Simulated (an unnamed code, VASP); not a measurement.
# ZnH2: VASP beside the unnamed code

Aim: how closely do two programs agree when they are given the same cell, functional and k mesh? The cell is generated by rule, not measured, and may not be a known phase. The cell is taken from a series of VASP runs on this material, whose earlier steps may have relaxed, scaled or displaced it; both programs get it as it stands. Other levels of theory on this material are compared in a session of their own.

Calculated with the unnamed code; plane waves, with VASP 6.6.1 beside it; single point at PBEsol, spin-orbit coupling.

The structure was built from a prototype and need not be the compound's stable phase.

**1. Starting point**

The structure is trigonal, space group P-3m1 (No. 164). The conventional cell has a = 3.026 Å, b = 3.026 Å, c = 5.371 Å, α = 90.00°, β = 90.00°, γ = 120.00°. Zn has 6 H at 1.95 Å nearest. Nearest to H lie 3 Zn at 1.95 Å. Farther neighbours are not listed.

**2. The unnamed code: single point, PBEsol, spin-orbit coupling**

The unnamed code runs on its fully relativistic PAW (standard-fr) files.

A single point gives forces, pressure and levels at one fixed geometry, so differences don't come from the geometry; what else differs is listed under the comparison.

Input file input.yaml:

```yaml
crystal:
  lattice:
    - [3.026417123, 0.0, 0.0]
    - [-1.513208562, 2.620954111, 0.0]
    - [0.0, 0.0, 5.37106]
  atoms:
    - { symbol: Zn, position: [0.0, 0.0, 0.0] }
    - { symbol: H, position: [0.333333333, 0.666666667, 0.1599022524] }
    - { symbol: H, position: [0.666666667, 0.333333333, 0.8400977476] }
hamiltonian:
  xc: pbesol
  pseudopotentials: { kind: paw_fr }
magnetization:
  noncollinear: true
  spin_orbit: true
kpoints:
  mp_grid: { grid: [10, 10, 6] }
scf:
  occupations: { method: gaussian, width: 0.02 }
  n_extra_bands: 8
output:
  forces: true
  stress: true
  eigenvalues: true
  write_density: true
  write_potential: true
  elf: true
  volumetric_format: npy
```

On the command line:

```
$ dft run input.yaml --threads 2 --pin off --max-ram 4608MiB --backend cpu --events-out ev --progress --plain --runs-dir out
```

Numbers of over 12 decimals in the logs are rounded to 6 here.

The log of the run:

```text
scf.n_extra_bands = 8 over 14 filled bands (N_el = 14.0): the run solves 22 bands
Engine: dft, x86_64-unknown-linux-gnu
Pseudopotentials: kind: paw_fr
Pseudopotential: Zn, paw_fr, valence charge 12, recommended cutoff 420 eV (normal), Zn.paw#standard-fr
Pseudopotential: H, paw_fr, valence charge 1, recommended cutoff 420 eV (normal), H.paw#standard-fr
Functional definition: PBEsol
  exchange = pbesol_x
  correlation = pbesol_c
non-collinear run that drives no moment, with spin-orbit: no starting moment large enough to seed its density (crystal.atoms[].spin), no starting occupations that ask for one, no magnetisation constraint and no magnetic field, so the semilocal B_xc is pinned to zero
Crystal: 3 atoms, lattice volume = 42.604 Å³
Basis set: ecut = 420 eV, 821 PW (Γ), exchange–correlation on 48×48×72 points (8 copies of the dense FFT grid, shifted against one another)
Bands: 22, of which v1, the nominal top of the filled ones, is band 14 counted from 1 (13 counted from 0)
Symmetry: 12 space group operations + 12 with time reversal
Magnetic group: BNS 164.86 (UNI 1316), of the structure as read, at distance tolerance 3.5e-5 Å
k-points: 72 of 600
Projection manifold: j_resolved (fully-relativistic pseudo-atomic orbitals)
Non-local potential: Zn, projectors of the file, l = 0: 2, l = 1: 4, l = 2: 6, l = 3: 2
Non-local potential: H, projectors of the file, l = 0: 2, l = 1: 2
PAW form: soft (Blöchl's): semilocal exchange-correlation on the pseudo side does not see the compensation charge
PAW frozen core: Zn, regenerated for the run's functional, and the local potential with it (the file was generated under x = pbe(κ = 0.804, μ = 0.219515), c = pbe(β = 0.066725))
PAW one-centre angular grid: Zn, 590 points (default); XC on 64 Gauss nodes
PAW one-centre angular grid: H, 110 points (default); XC on 64 Gauss nodes
Initial density: superposition of atomic densities (chi_scale 0.1, normalization cell, long waves kept (reshape's long-wave potential 0.02 eV rms))
Initial wavefunctions: pseudopotential atomic-orbital guess
Functional: x = pbesol(κ = 0.804, μ = 0.123457), c = pbesol(β = 0.046)
SCF iter   1: F=—  HF=-3311.672609 eV  |F-HF|=—  |Δ(HF+E_count)|=         —  Δρ=5.62e-2  dr2=1.40e0  dr2_m=0.00e0 (ungated)  ethr=3.10e-3  |M|=0.00e0 ∫|m|=0.00e0 μB  |m|>n=0.0e0 m-floor=0.0e0 τ_xc=0.0e0  β_m=0.30  ⟨swp⟩=6.9  Hψ=4638  notcnv=0
preconditioner: auto → none  [insulator: Δε(μ)=2.092 eV  Ē_g=11.282 eV  σ=0.020 eV  W_gap=1.00  n_scr=2 (ndim 8)  ℏωp=21.3 eV  f_vac=0.245  D(μ)=0.00/eV (n_scr^D=0)  ε∞_Penn≈4.6]
SCF iter   2: F=—  HF=-3311.274509 eV  |F-HF|=—  |Δ(HF+E_count)|=   3.98e-1  Δρ=2.73e-2  dr2=2.84e-1  dr2_m=0.00e0 (ungated)  ethr=3.10e-3  |M|=0.00e0 ∫|m|=0.00e0 μB  |m|>n=0.0e0 m-floor=0.0e0 τ_xc=0.0e0  β_m=0.37  ⟨swp⟩=2.1  Hψ=1708  notcnv=0  defer=228
SCF iter   3: F=—  HF=-3311.180284 eV  |F-HF|=—  |Δ(HF+E_count)|=   9.42e-2  Δρ=9.41e-3  dr2=4.01e-2  dr2_m=0.00e0 (ungated)  ethr=2.03e-3  |M|=0.00e0 ∫|m|=0.00e0 μB  |m|>n=0.0e0 m-floor=0.0e0 τ_xc=0.0e0  β_m=0.42  ⟨swp⟩=3.0  Hψ=1705  notcnv=0  defer=232
SCF iter   4: F=—  HF=-3311.169172 eV  |F-HF|=—  |Δ(HF+E_count)|=   1.11e-2  Δρ=2.45e-3  dr2=8.42e-4  dr2_m=0.00e0 (ungated)  ethr=2.86e-4  |M|=0.00e0 ∫|m|=0.00e0 μB  |m|>n=0.0e0 m-floor=0.0e0 τ_xc=0.0e0  β_m=0.70  ⟨swp⟩=2.5  Hψ=1348  notcnv=0  defer=232
SCF iter   5: F=—  HF=-3311.170052 eV  |F-HF|=—  |Δ(HF+E_count)|=   8.80e-4  Δρ=5.00e-4  dr2=6.17e-5  dr2_m=0.00e0 (ungated)  ethr=6.02e-6  |M|=0.00e0 ∫|m|=0.00e0 μB  |m|>n=0.0e0 m-floor=0.0e0 τ_xc=0.0e0  β_m=0.72  ⟨swp⟩=2.5  Hψ=1617  notcnv=0  defer=232
SCF iter   6: F=—  HF=-3311.170042 eV  |F-HF|=—  |Δ(HF+E_count)|=   9.84e-6  Δρ=6.95e-5  dr2=1.04e-6  dr2_m=0.00e0 (ungated)  ethr=4.41e-7  |M|=0.00e0 ∫|m|=0.00e0 μB  |m|>n=0.0e0 m-floor=0.0e0 τ_xc=0.0e0  β_m=0.77  ⟨swp⟩=2.6  Hψ=1177  notcnv=0  defer=232
SCF iter   7: F=-3311.170042 eV  HF=-3311.170042 eV  |F-HF|=5.32e-10  |Δ(HF+E_count)|=   1.07e-7  Δρ=8.72e-6  dr2=1.60e-8  dr2_m=0.00e0 (ungated)  ethr=7.14e-10  |M|=0.00e0 ∫|m|=0.00e0 μB  |m|>n=0.0e0 m-floor=0.0e0 τ_xc=0.0e0  ⟨swp⟩=14.2  Hψ=6608  notcnv=0
SCF 1 converged in 7 iterations: F = -3311.170042 eV  dr2 = 1.60e-8
  greatest PAW one-centre occupation: 0.985 electrons in one spin orbital (limit 2), on the Zn atom at site 0 (counted from 0), in its partial waves of l = 2
SCF converged after 7 iterations
Magnetization: |M| = 0.0000 μB,  M = (+0.0000, +0.0000, +0.0000) μB
Absolute magnetization: 0.0000 μB (∫|m|)
  site 0: m = (+0.0000, +0.0000, +0.0000) μB, |m| = 0.0000 μB  (R = 0.80 Å)
  site 1: m = (+0.0000, +0.0000, +0.0000) μB, |m| = 0.0000 μB  (R = 0.80 Å)
  site 2: m = (+0.0000, +0.0000, +0.0000) μB, |m| = 0.0000 μB  (R = 0.80 Å)
Free energy (F): -3311.170042 eV
Harris-Foulkes:  -3311.170042 eV  (|F-HF|=5.32e-10)
Internal energy: -3311.170042 eV  (E = F + TS)
E sigma→0 (E₀):  -3311.170042 eV
Fermi energy:    1.328180 eV
--- Per-component energies (eV) ---
  E_band       = -63.059190
  E_kinetic    = 154.393642
  E_local      = -2498.098570  (includes V_loc(G=0)·N_el)
  E_nonlocal   = 618.861708
  E_hartree    = 1066.894324
  E_xc         = -151.019608
  E_vxc        = -72.489693  (∫ρ·V_xc dr)
  E_paw        = -1793.182796  (= ΣΔE_a)
  E_vpaw       = -399.518220  (= ΣTr[D̂ρ^β])
  E_aug_tail   = -0.002427  (compensation charges beyond the density's cutoff)
  E_ewald      = -709.816298
  E_core_change = 0.799982  (= ΣΔE_core)
  E_smearing   = -0.000000  (= −TS)
  E_closure    = 0.000000  (closes the sum)
  Σ components = -3311.170042   (vs F -3311.170042, Δ=0.00e0)
--- Forces (eV/Å), atoms counted from 1 ---
  atom   1  Zn     0.00000000     0.00000000     0.00000000
  atom   2  H      0.00000000    -0.00000000    -0.01321032
  atom   3  H     -0.00000000     0.00000000     0.01321032
  max |Σ_I F_I| component: 5.78e-19 eV/Å
--- Stress (GPa, compression-positive) ---
      -10.090023       0.000000       0.000000
       -0.000000     -10.090023       0.000000
        0.000000       0.000000      -0.226605
  P = ⅓ Tr σ = -6.8022 GPa (-68.022 kbar)
--- Band table (eV; the first three rows and the last of 72) ---
  k-point 0: bands = [... 10 lower, -4.9909, -4.9909, -1.6297, -1.6297, 5.3217, 5.3217, 11.1964, 11.1964, ... 4 higher]
  k-point 1: bands = [... 10 lower, -4.9909, -4.9909, -1.7593, -1.7593, 5.7421, 5.7421, 11.0607, 11.0607, ... 4 higher]
  k-point 2: bands = [... 10 lower, -4.9820, -4.9820, -2.0026, -2.0026, 6.7889, 6.7889, 10.4909, 10.4909, ... 4 higher]
  k-point 71: bands = [... 10 lower, -1.6229, -1.6229, -0.1570, -0.1570, 2.2682, 2.2682, 5.9225, 5.9225, ... 4 higher]
```

Elapsed: 6.7 s, on 2 threads of Intel Xeon 6975P-C (Granite Rapids), shared host; peak memory 0.49 GiB; 12 s of CPU time.

The run ends at a pressure of -6.80 GPa, with forces up to 0.013 eV/Å.

**3. VASP: single point, PBEsol, spin-orbit coupling**

The same cell, functional, mesh and smearing now go to VASP, with its own data sets and cutoff.

Lines of VASP's logs that name or quote its potential files are left out.

Input file INCAR:

```
SYSTEM = ZnH2
PREC = Accurate
ENCUT = 400
EDIFF = 1E-08
NELM = 100
ISMEAR = 0
SIGMA = 0.02
LREAL = .FALSE.
ALGO = Normal
GGA = PS
LNONCOLLINEAR = .TRUE.
MAGMOM = 0 0 0 0 0 0 0 0 0
NBANDS = 26
GGA_COMPAT = .FALSE.
LASPH = .TRUE.
LSORBIT = .TRUE.
LORBIT = 11
LWAVE = .FALSE.
LCHARG = .FALSE.
KPAR = 4
```

Input file POSCAR:

```
ZnH2
1.0
    3.0264171230      0.0000000000      0.0000000000
   -1.5132085620      2.6209541110      0.0000000000
    0.0000000000      0.0000000000      5.3710600000
Zn H
1 2
Direct
    0.0000000000      0.0000000000      0.0000000000
    0.3333333330      0.6666666670      0.1599022524
    0.6666666670      0.3333333330      0.8400977476
```

Input file KPOINTS:

```
Automatic mesh
0
Gamma
10 10 6
0 0 0
```

Input file KPOINTS_OPT:

```
points round the band edges
26
Reciprocal
  0.2222222200   0.2222222200   0.0000000000 1
  0.3333333300   0.3333333300   0.0000000000 1
  0.2183688660   0.2241488970   0.0000000000 1
  0.2260755740   0.2202955430   0.0000000000 1
  0.2222222200   0.2188851176   0.0000000000 1
  0.2222222200   0.2255593224   0.0000000000 1
  0.2222222200   0.2222222200  -0.0068386460 1
  0.2222222200   0.2222222200   0.0068386460 1
  0.2077721427   0.2294472587   0.0000000000 1
  0.2366722973   0.2149971813   0.0000000000 1
  0.2222222200   0.2097080859   0.0000000000 1
  0.2222222200   0.2347363541   0.0000000000 1
  0.2222222200   0.2222222200  -0.0256449225 1
  0.2222222200   0.2222222200   0.0256449225 1
  0.3294799760   0.3352600070   0.0000000000 1
  0.3371866840   0.3314066530   0.0000000000 1
  0.3333333300   0.3299962276   0.0000000000 1
  0.3333333300   0.3366704324   0.0000000000 1
  0.3333333300   0.3333333300  -0.0068386460 1
  0.3333333300   0.3333333300   0.0068386460 1
  0.3188832527   0.3405583687   0.0000000000 1
  0.3477834073   0.3261082913   0.0000000000 1
  0.3333333300   0.3208191959   0.0000000000 1
  0.3333333300   0.3458474641   0.0000000000 1
  0.3333333300   0.3333333300  -0.0256449225 1
  0.3333333300   0.3333333300   0.0256449225 1
```

PAW data sets: Zn and H (PBE family, release 64).

On the command line:

```
$ mpirun -np 4 vasp_ncl
```

The log of the run:

```text
[banner, memory and clock lines left out]
running    4 mpi-ranks, on    1 nodes
 distrk:  each k-point on    1 cores,    4 groups
 distr:  one band on    1 cores,    1 groups

 POSCAR found type information on POSCAR ZnH
 POSCAR found :  2 types and       3 ions
|                                                                             |
|               ----> ADVICE to this user running VASP <----                  |
|                                                                             |
|     You enforced a specific xc type in the INCAR file but a different       |
|     [... a line on the potential file left out ...]
|     I HOPE YOU KNOW WHAT YOU ARE DOING!                                     |
|                                                                             |

 LDA part: xc-table for (Slater+PW92), standard interpolation
 POSCAR, INCAR and KPOINTS ok, starting setup
 FFT: planning ... GRIDC
 FFT: planning ... GRID_SOFT
 FFT: planning ... GRID
 WAVECAR not read
 entering main loop
       N       E                     dE             d eps       ncg     rms          rms(c)
DAV:   1     0.663448217067E+02    0.66345E+02   -0.55580E+03  3744   0.101E+03
DAV:   2    -0.189918967648E+01   -0.68244E+02   -0.64672E+02  3948   0.239E+02
DAV:   3    -0.755520785860E+01   -0.56560E+01   -0.56131E+01  4466   0.738E+01
DAV:   4    -0.762673924425E+01   -0.71531E-01   -0.71491E-01  4134   0.896E+00
DAV:   5    -0.762691216473E+01   -0.17292E-03   -0.17291E-03  4266   0.372E-01    0.507E+00
DAV:   6    -0.716273936701E+01    0.46417E+00   -0.76366E-01  4584   0.281E+01    0.370E+00
DAV:   7    -0.708618706391E+01    0.76552E-01   -0.34022E-01  3962   0.497E+00    0.120E+00
DAV:   8    -0.708214123011E+01    0.40458E-02   -0.18583E-02  4170   0.116E+00    0.328E-01
DAV:   9    -0.708284779418E+01   -0.70656E-03   -0.21707E-03  3976   0.479E-01    0.107E-01
DAV:  10    -0.708289974920E+01   -0.51955E-04   -0.35961E-04  4028   0.278E-01    0.456E-02
DAV:  11    -0.708293440908E+01   -0.34660E-04   -0.44983E-05  4136   0.598E-02    0.123E-02
DAV:  12    -0.708295470783E+01   -0.20299E-04   -0.25665E-05  3908   0.469E-02    0.627E-03
DAV:  13    -0.708295502185E+01   -0.31402E-06   -0.12317E-06  4120   0.151E-02    0.187E-03
DAV:  14    -0.708295580226E+01   -0.78041E-06   -0.83922E-07  3890   0.523E-03    0.200E-03
DAV:  15    -0.708295581547E+01   -0.13215E-07   -0.10293E-07  4184   0.508E-03    0.316E-04
DAV:  16    -0.708295583061E+01   -0.15134E-07   -0.76317E-09  3392   0.140E-03    0.138E-04
DAV:  17    -0.708295582746E+01    0.31418E-08   -0.19793E-09  2882   0.389E-04
   1 F= -.70829558E+01 E0= -.70829558E+01  d E =-.140774E-32  mag=    -0.0000     0.0000     0.0000
 Start KPOINTS_OPT (optional k-point list driver)
k-point batch [1-26\26]
       N       E                     dE             ncg
DAV:   1    -0.606437238699E+03   -0.13015E+05     1352
DAV:   2    -0.236444590295E+04   -0.17580E+04     1430
DAV:   3    -0.251485872546E+04   -0.15041E+03     1490
DAV:   4    -0.251671240693E+04   -0.18537E+01     1508
DAV:   5    -0.251671693171E+04   -0.45248E-02     1472
DAV:   6    -0.251671695404E+04   -0.22328E-04     1548
DAV:   7    -0.251671695422E+04   -0.18546E-06     1516
DAV:   8    -0.251671695422E+04   -0.19913E-08     1108
```

[end of part 1 of 2]

[Lines on the potential files, build, host, timing and source positions are cut from VASP's logs without a mark.]

[Logs are printed without paths, hosts, clocks, repeated set-up lines and the standing remarks that a program may print on its own settings, such as how far it seeks lower states.]

[Hosts, paths, dates, database ids (printed as entryN), source tags and the programs' standing remarks are cut or masked in the printed files.]
